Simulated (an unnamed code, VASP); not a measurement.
# K8Ca4Si6B26O59 (glassy 22SiO2-48B2O3-15CaO-15K2O (mol %)) in two plane-wave programs, part 2 of 2

One calculation is typed for both programs; each brings its own data sets. How far apart do they land? Of the first pair: The structure shown is the start of the unnamed-code relaxation below; VASP solves that cell, so the two are compared at the walk's first step.

VASP 6.6.1 and the unnamed code.

So far. Step 3 (VASP: single point, PBE, start cell, pair 1): The run ends at a pressure of -3.40 GPa, with forces up to 4.6 eV/Å.

**4. Side by side**

Known differences besides the potentials themselves: fixed occupations in the unnamed code, narrow Gaussian smearing in VASP; the cutoff is 420 eV in the unnamed code and 520 eV in VASP (PREC = Accurate, projectors in real space). Total energies have different zeros and are not compared.

Forces on 10 of the 103 atoms, those with the largest forces and the largest differences (eV/Å; atoms numbered as in POSCAR):

```csv
atom,"unnamed code x, y, z","VASP x, y, z"
Si2,"0.267, 3.429, 1.065","0.304, 3.429, 1.102"
B16,"-3.039, 1.237, -0.626","-3.035, 1.217, -0.655"
B18,"-3.134, 0.549, 2.715","-3.134, 0.519, 2.690"
B20,"2.008, -2.611, -0.334","1.970, -2.587, -0.320"
B21,"-0.485, -3.324, 3.144","-0.480, -3.298, 3.133"
B26,"-1.698, -2.619, -2.484","-1.653, -2.594, -2.499"
O46,"0.286, 1.457, 0.319","0.287, 1.549, 0.322"
O59,"-0.691, 2.792, -2.003","-0.690, 2.792, -1.996"
O96,"1.342, -1.507, -0.138","1.317, -1.434, -0.128"
O101,"-0.168, -0.129, 0.473","-0.157, -0.148, 0.557"
```

The forces differ by 21 meV/Å r.m.s., which is 1.8 % of the r.m.s. force of 1.133 eV/Å (both taken over all components).

**5. The unnamed code: relaxation, PBE**

This run makes the geometry at which the two programs are then compared. The cell compared in this pair holds 1311.82 Å³, against 1338.86 Å³ for the pair before.

The structure compared here is the end of the unnamed-code relaxation.

This is the run of step 2 again, met here at its other cell.

**6. VASP: single point, PBE, relaxed cell, pair 2**

The same cell, functional and mesh now go to VASP, with its own data sets.

Contents of INCAR:

```
SYSTEM = K8Ca4Si6B26O59
PREC = Accurate
ENCUT = 600
EDIFF = 1E-06
NELM = 120
ISMEAR = 0
SIGMA = 0.01
LREAL = Auto
ALGO = Normal
GGA = PE
NBANDS = 360
LORBIT = 11
LWAVE = .FALSE.
LCHARG = .FALSE.
ISIF = 2
LASPH = .TRUE.
GGA_COMPAT = .FALSE.
EFERMI = MIDGAP
NCORE = 2
```

Contents of POSCAR:

```
K8Ca4Si6B26O59
1.0
   10.7111090000      0.2766730000     -0.0994750000
    0.2766730000     11.1689640000     -0.0800810000
   -0.0994750000     -0.0800810000     10.9739230000
Si B Ca K O
6 26 4 8 59
Direct
    0.4560900000      0.8729200000      0.1233000000
    0.6431200000      0.1741000000      0.9967700000
    0.1920800000      0.2375100000      0.2873600000
    0.0296500000      0.4211800000      0.9329800000
    0.7907200000      0.8560200000      0.3021900000
    0.4005000000      0.9685400000      0.7623300000
    0.4386100000      0.1343400000      0.5561400000
    0.2150400000      0.1269900000      0.8928000000
    0.6176300000      0.7159900000      0.4158500000
    0.0300300000      0.7436400000      0.2153700000
    0.0585600000      0.0495600000      0.5901700000
    0.6262800000      0.9835400000      0.1507900000
    0.1138000000      0.2894700000      0.7384800000
    0.8435100000      0.0589300000      0.4438600000
    0.4549000000      0.6414700000      0.2426800000
    0.9206500000      0.1951100000      0.2593100000
    0.8325900000      0.3257200000      0.0772900000
    0.3470500000      0.0443100000      0.3647600000
    0.1961100000      0.7064600000      0.8648300000
    0.7265500000      0.5360700000      0.0284400000
    0.2077100000      0.2299500000      0.5406200000
    0.2275900000      0.6620800000      0.3533700000
    0.2088800000      0.8287900000      0.0767200000
    0.6544000000      0.2183200000      0.5097600000
    0.9277600000      0.6620400000      0.0009100000
    0.2129700000      0.2939700000      0.0538000000
    0.1845200000      0.8554000000      0.7093700000
    0.3616900000      0.5292700000      0.8631900000
    0.8632000000      0.8678700000      0.8956400000
    0.0173800000      0.0330700000      0.8139000000
[... 67 atom lines left out ...]
    0.9423200000      0.8214100000      0.2877200000
    0.6463800000      0.0673100000      0.8884100000
    0.3373000000      0.2212300000      0.5908200000
    0.6096300000      0.7476300000      0.5347700000
    0.6006600000      0.5525800000      0.9896600000
    0.7345400000      0.8621800000      0.8865400000
```

Contents of KPOINTS:

```
Automatic mesh
0
Gamma
1 1 1
0 0 0
```

PAW data sets: Si, B, Ca_sv, K_sv and O (PBE family, release 64).

Run with:

```console
mpirun -np 8 vasp_gam
```

Numbers of over 12 decimals in the logs are rounded to 6 here.

Output:

```text
[... set-up lines as in an earlier step ...]
 entering main loop
       N       E                     dE             d eps       ncg     rms          rms(c)
DAV:   1     0.665567276370E+04    0.66557E+04   -0.36345E+05   728   0.178E+03
DAV:   2    -0.172840757731E+03   -0.68285E+04   -0.65371E+04   888   0.462E+02
DAV:   3    -0.824467572079E+03   -0.65163E+03   -0.64584E+03   872   0.151E+02
DAV:   4    -0.848191094442E+03   -0.23724E+02   -0.23612E+02   912   0.286E+01
[...]
DAV:  17    -0.767185975498E+03   -0.63633E-06   -0.52639E-05   856   0.175E-02    0.109E-02
DAV:  18    -0.767185974107E+03    0.13906E-05   -0.95176E-06   832   0.102E-02    0.543E-03
DAV:  19    -0.767185974141E+03   -0.33418E-07   -0.76464E-06   832   0.638E-03
   1 F= -.76718597E+03 E0= -.76718597E+03  d E =0.000000E+00
```

OUTCAR, selected parts (step 6):

```text
  FREE ENERGIE OF THE ION-ELECTRON SYSTEM (eV)
  ---------------------------------------------------
  free  energy   TOTEN  =      -767.1859741407 eV

  energy  without entropy=     -767.1859741407  energy(sigma->0) =     -767.18597414
```

The run ends at a pressure of 0.03 GPa, with forces up to 0.091 eV/Å.

**7. Side by side**

What differs besides the data sets and the points named for the pairs above, as far as they apply: the cutoff is 420 eV in the unnamed code and 600 eV in VASP (PREC = Accurate, projectors in real space). Total energies have different zeros and are not compared.

The two programs side by side:

```csv
quantity,unnamed code,VASP,difference
pressure (GPa),0.00,0.03,-0.03
gap on the k mesh (eV),3.264,3.265,-0.002
```

Forces on 7 of the 103 atoms, those with the largest forces and the largest differences (eV/Å; atoms numbered as in POSCAR):

```
atom        unnamed x, y, z            VASP x, y, z
 Si1  -0.009, -0.013, 0.001  -0.050, -0.025, -0.062
  B8   0.008, -0.003, 0.001    0.057, -0.027, 0.043
 B30    0.000, 0.001, 0.002   -0.062, -0.028, 0.027
 O48  -0.003, 0.008, -0.008   -0.022, 0.068, -0.024
 O75    0.002, 0.005, 0.003    -0.021, 0.031, 0.083
 O96  -0.001, -0.001, 0.004    -0.044, 0.049, 0.026
O101   0.008, -0.010, 0.004     0.027, 0.005, 0.080
```

The forces differ by 21 meV/Å r.m.s., where the r.m.s. force is 0.006 eV/Å in the unnamed code and 0.022 eV/Å in VASP: the atoms lie near their places of rest in the unnamed code, so a percentage would say little (all taken over all components). A gap on the mesh is an upper bound, since the band edges may lie between its points.

**8. Results**

- r.m.s. force difference (single point, PBE, start cell, pair 1): 1.8 % of the r.m.s. force
- r.m.s. force difference (single point, PBE, relaxed cell, pair 2): 21 meV/Å

What this shows: The r.m.s. force difference is 21 meV/Å (single point, PBE, relaxed cell, pair 2), beyond the 12 meV/Å picked in this series as the mark of a large difference. What causes the difference of the single point, PBE, relaxed cell, pair 2 pair stays open here. Such differences can come from data sets, numerical settings and the points named under the comparisons, not from the functional's error against experiment.

[Lines on the potential files, build, host, timing and source positions are cut from VASP's logs without a mark.]

[Logs are printed without paths, hosts, clocks, repeated set-up lines and the standing remarks that a program may print on its own settings, such as how far it seeks lower states.]

[Hosts, paths, dates, database ids (printed as entryN), source tags and the programs' standing remarks are cut or masked in the printed files.]

[VASP runs that did not converge can be left out without a line of their own.]
